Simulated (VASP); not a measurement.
Output of a VASP run:

File OSZICAR:
```
       N       E                     dE             d eps       ncg     rms          rms(c)
DAV:   1     0.786342568909E+01    0.78634E+01   -0.39483E+03   560   0.899E+02
DAV:   2    -0.161635588679E+02   -0.24027E+02   -0.22914E+02   888   0.125E+02
DAV:   3    -0.165792312220E+02   -0.41567E+00   -0.40830E+00   696   0.183E+01
DAV:   4    -0.165812197247E+02   -0.19885E-02   -0.19885E-02   888   0.127E+00
DAV:   5    -0.165812207371E+02   -0.10124E-05   -0.10124E-05   696   0.199E-02    0.538E+00
DAV:   6    -0.155850689892E+02    0.99615E+00   -0.43461E+00   616   0.115E+01    0.213E+00
DAV:   7    -0.155623527386E+02    0.22716E-01   -0.15737E-01   824   0.288E+00    0.124E+00
DAV:   8    -0.155616307692E+02    0.72197E-03   -0.76005E-03   576   0.111E+00    0.201E-01
DAV:   9    -0.155616367387E+02   -0.59695E-05   -0.44868E-05   944   0.783E-02    0.171E-01
DAV:  10    -0.155617005475E+02   -0.63809E-04   -0.39693E-04   600   0.132E-01    0.236E-02
DAV:  11    -0.155616874898E+02    0.13058E-04   -0.48908E-05   656   0.426E-02    0.102E-02
DAV:  12    -0.155616866923E+02    0.79757E-06   -0.92144E-06   720   0.205E-02    0.158E-03
DAV:  13    -0.155616868419E+02   -0.14966E-06   -0.68062E-08   528   0.296E-03    0.774E-04
DAV:  14    -0.155616868391E+02    0.28053E-08   -0.12904E-08   320   0.746E-04
   1 F= -.15561687E+02 E0= -.15561687E+02  d E =-.281828E-13
```

File OUTCAR:
```
------------------------ aborting loop because EDIFF is reached ----------------------------------------
  FORCE on cell =-STRESS in cart. coord.  units (eV):
  Direction    XX          YY          ZZ          XY          YZ          ZX
  --------------------------------------------------------------------------------------
  Total       -0.7243818     -0.7243818     -0.7243818      0.0000000      0.0000000      0.0000000
  in kB      -54.9578831    -54.9578831    -54.9578831      0.0000000      0.0000000      0.0000000
  external PRESSURE =     -54.9578831 kB  Pullay stress =       0.0000000 kB
  volume of cell :       21.12
      direct lattice vectors                 reciprocal lattice vectors
     0.000000000  2.193845475  2.193845475    -0.227910309  0.227910309  0.227910309
     2.193845475  0.000000000  2.193845475     0.227910309 -0.227910309  0.227910309
     2.193845475  2.193845475  0.000000000     0.227910309  0.227910309 -0.227910309
  FREE ENERGIE OF THE ION-ELECTRON SYSTEM (eV)
  ---------------------------------------------------
  free  energy   TOTEN  =       -15.5616868391 eV

  energy  without entropy=      -15.5616868391  energy(sigma->0) =      -15.56168684
```
(Selected blocks of OUTCAR.)

**POSCAR**
```
Be2C
1
    0.0000000000     2.1938454754     2.1938454754
    2.1938454754     0.0000000000     2.1938454754
    2.1938454754     2.1938454754     0.0000000000
Be C
2 1
Direct
  0.2500000000   0.2500000000   0.2500000000
  0.7500000000   0.7500000000   0.7500000000
  0.0000000000   0.0000000000   0.0000000000
```

**Question.** Write an INCAR and KPOINTS that could have produced this output.

**Answer.** Several could match; the one computed here: the input of the run itself, vdW-DF-cx, plane waves, VASP's PBE PAW potentials (set 64).

INCAR:
```
LWAVE = .FALSE.
ISIF = 2
EDIFF = 1E-7   ! SCF stop (eV)
LASPH = .TRUE.
NELM = 100
ENCUT = 520   ! plane-wave cut-off (eV)
AGGAC = 0.0
PREC = Accurate
GGA = CX
LREAL = .FALSE.   ! projection in real space or not
ISMEAR = 0
LCHARG = .FALSE.
ALGO = Normal
SYSTEM = Be2C
LUSE_VDW = .TRUE.
SIGMA = 0.05
```

### KPOINTS
```
Automatic mesh
0
Gamma
9 9 9
0 0 0
```

POTCAR, in this order: Be C (PBE.64 set). Program: vasp_std.

The compound is Be2C in the antifluorite structure. This cell is one point of a volume scan, at 1.03 of the reference volume.
